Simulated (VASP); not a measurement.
```
HfB2
1.0
    1.60140    -2.77371     0.00000
    1.60140     2.77371     0.00000
    0.00000     0.00000     3.54960
Hf B
1 2
Cartesian
  0.00000   0.00000   0.00000
  1.60140   0.92457   1.77480
  1.60140  -0.92457   1.77480
```

The base run (VASP): PBE GGA, plane waves, VASP's PBE PAW potentials (set 64). Numerical set-up: 520 eV cut-off, 10×10×8 Γ-centred mesh, first-order Methfessel-Paxton smearing of 0.10 eV, potentials Hf_pv B.

The k-mesh is varied, in both its spacing (KSPACING) and its centring (KGAMMA), so the rows are no series in spacing alone; ΔE counts from the most expensive setting. The base run took about 40 core-seconds. Times come from single runs on busy shared machines, so they are rough: good to a factor of about 2.

Pressures at a finite cut-off, here 520 eV, hold a Pulay part, which this task's highest cut-off puts under 0.2 GPa.

```
setting                                                  cost over the base run  electronic steps  ΔE (meV/atom)  pressure (GPa)
-------------------------------------------------------  ----------------------  ----------------  -------------  --------------
KGAMMA = .FALSE., KSPACING = 0.5, KPOINTS file removed                about 1/3                13           11.4          -12.54
KGAMMA = .TRUE., KSPACING = 0.4, KPOINTS file removed      within a factor of 2                13           16.2          -12.46
KGAMMA = .FALSE., KSPACING = 0.3, KPOINTS file removed     within a factor of 2                13            1.4          -12.63
base run                                                              reference                13            1.0          -12.63
KGAMMA = .FALSE., KSPACING = 0.25, KPOINTS file removed    within a factor of 2                13            0.4          -12.66
KGAMMA = .FALSE., KSPACING = 0.2, KPOINTS file removed            about 3 times                13            0.0          -12.66
```

Left out are runs that failed, have no time on record or changed the cell.

The compound is HfB2 in the AlB2 type structure. The cell was not relaxed at this level and is stretched: the negative pressures mean that it would shrink if relaxed.
